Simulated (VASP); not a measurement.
These are PBE GGA, VASP's PBE PAW potentials (set 64) (plane waves; VASP) values and carry that method's errors.

VASP ran on this input.

**INCAR**
```
! general
SYSTEM  = TlBr
PREC    = Accurate
ENCUT   = 480
LREAL   = F
LASPH   = T

! electronic loop
EDIFF   = 1E-6
NELM    = 100
ALGO    = Normal
LMAXMIX = 4

! smearing
ISMEAR  = 0
SIGMA   = 0.05

! functional
GGA     = PE

! ions
IBRION  = 2
NSW     = 60
ISIF    = 3
EDIFFG  = -0.01

! output
LWAVE   = F
LCHARG  = F
```

File POSCAR:
```
TlBr
1
    4.0486651637     0.0000000000    -0.0000000000
   -0.0000000000     4.0486651637    -0.0000000000
    0.0000000000    -0.0000000000     4.0486651637
Tl Br
1 1
Direct
  0.0000000000   0.0000000000   0.0000000000
  0.5000000000   0.5000000000   0.5000000000
```

KPOINTS:
```
Automatic mesh
0
Gamma
6 6 6
0 0 0
```

POTCAR, in this order: Tl_d Br (PBE.64 set). Program: vasp_std.

Task: What will the output report for the number of irreducible k-points (NKPTS), largest plane-wave count, number of space-group operations, FFT grid (NGX, NGY, NGZ)?

Result: 
| Quantity | Value |
|---|---|
| number of irreducible k-points (NKPTS) | 20 |
| largest plane-wave count | 1622 |
| number of space-group operations | 48 |
| FFT grid (NGX, NGY, NGZ) | 30 × 30 × 30 |

The compound is TlBr in the CsCl type structure. It was relaxed first. The start is the result of an earlier pass.
